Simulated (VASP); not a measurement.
VASP runs on Cu$_{2}$LiP$_{2}$ (space group I4/mmm) share one base input (PBE GGA, plane waves, VASP's PBE PAW potentials (set 64)) and change the settings named in each case.

**INCAR**
```
LASPH = T   ! aspherical one-centre terms
LMAXMIX = 4
SIGMA = 0.1
EDIFF = 1E-6   ! SCF stop (eV)
ISMEAR = 1   ! Methfessel-Paxton
LCHARG = F
SYSTEM = Li(CuP)2
NELM = 100   ! most electronic steps
LWAVE = F
GGA = PE   ! PBE
ALGO = Normal   ! blocked Davidson
ISIF = 2   ! forces and stress, cell fixed
LREAL = F   ! projection in real space or not
ENCUT = 520   ! plane-wave cut-off (eV)
PREC = Accurate
```

**KPOINTS**
```
Automatic mesh
0
Gamma
10 10 10
0 0 0
```

POSCAR:
```
Li(CuP)2
1
   -1.9254100000     1.9254100000     4.7325900000
    1.9254100000    -1.9254100000     4.7325900000
    1.9254100000     1.9254100000    -4.7325900000
Li Cu P
1 2 2
Direct
  0.0000000000   0.0000000000   0.0000000000
  0.7500000000   0.2500000000   0.5000000000
  0.2500000000   0.7500000000   0.5000000000
  0.6126600000   0.6126600000   0.0000000000
  0.3873400000   0.3873400000   0.0000000000
```

POTCAR, in this order: Li_sv Cu P (PBE.64 set). Program: vasp_std.

```
change                                                                                     E(σ→0) (eV/atom)  pressure (GPa)  largest force (eV/Å)  −TS (eV)
-----------------------------------------------------------------------------------------  ----------------  --------------  --------------------  --------
base run                                                                                            -4.3554            3.11                 0.045    0.0004
LDAU = .TRUE., LDAUJ = 0 0 0, LDAUL = -1 2 -1, LDAUTYPE = 2, LDAUU = 0 1.0 0                        -4.2116            3.08                 0.062    0.0003
LDAU = .TRUE., LDAUJ = 0 0 0, LDAUL = -1 2 -1, LDAUTYPE = 2, LDAUU = 0 2.0 0                        -4.0736            2.96                 0.079    0.0002
LDAU = .TRUE., LDAUJ = 0 0 0, LDAUL = -1 2 -1, LDAUTYPE = 2, LDAUU = 0 3.0 0                        -3.9413            2.83                 0.096    0.0001
LDAU = .TRUE., LDAUJ = 0 0 0, LDAUL = -1 2 -1, LDAUTYPE = 2, LDAUU = 0 4.0 0                        -3.8149            2.79                 0.113    0.0000
LDAU = .TRUE., LDAUJ = 0 0 0, LDAUL = -1 2 -1, LDAUTYPE = 2, LDAUU = 0 5.0 0                        -3.6945            2.70                 0.131    0.0000
LDAU = .TRUE., LDAUJ = 0 0 0, LDAUL = -1 2 -1, LDAUTYPE = 2, LDAUU = 0 6.0 0                        -3.5800            2.55                 0.148   -0.0001
LDAU = .TRUE., LDAUJ = 0 0 0, LDAUL = -1 2 -1, LDAUTYPE = 2, LDAUU = 0 8.0 0                        -3.3691            2.31                 0.179   -0.0003
LDAU = .TRUE., LDAUJ = 0 0 0, LDAUL = -1 2 -1, LDAUTYPE = 2, LDAUU = 0 5.0 0, LMAXMIX = 2           -3.6945            2.70                 0.131    0.0000
```
 Energies of different potentials or functionals have different zeros.

Left out are runs that ran out of time, are held back, or changed the cell or the kind of run, fixed moments of cells without a moment, rows past the twelfth, gaps on odd meshes, pressures of charged cells and columns that move by less than the noise.

The structure comes from a computed database's Cu2LiP2 entry (I4/mmm); how it stands against other phases isn't given here. The cell was not relaxed at this level. The electron count is odd and the run is not spin-polarised, which forces a metal.
